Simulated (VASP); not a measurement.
Energy against volume of Ir (fcc). Level of theory: PBEsol GGA, VASP's PBE PAW potentials (set 64) (plane waves; VASP). Numerical set-up: 520 eV cut-off, 16×16×16 Γ-centred mesh, first-order Methfessel-Paxton smearing of 0.10 eV, potentials Ir.

```tsv
V (Å³/atom)	E (eV/atom)
13.657	-9.79171
14.079	-9.80938
14.501	-9.79606
14.924	-9.75694
```

Q: Fit these four points and predict the energy of the run at 13.234 Å³/atom.

A: A cubic in V^(−2/3), the third-order Birch-Murnaghan form, passes through the four points with V0 = 14.10 Å³/atom and B0 = 389 GPa, and gives -9.7365 eV/atom there. The run gave -9.7369 eV/atom, -0.3 meV/atom from the fit. This difference comes almost wholly from the rounding of the volumes in the table, not from a failure of the Birch-Murnaghan form; all five points, with unrounded volumes, give B0 = 388 GPa.

The crystal is elemental Ir in the fcc structure. It was relaxed first.
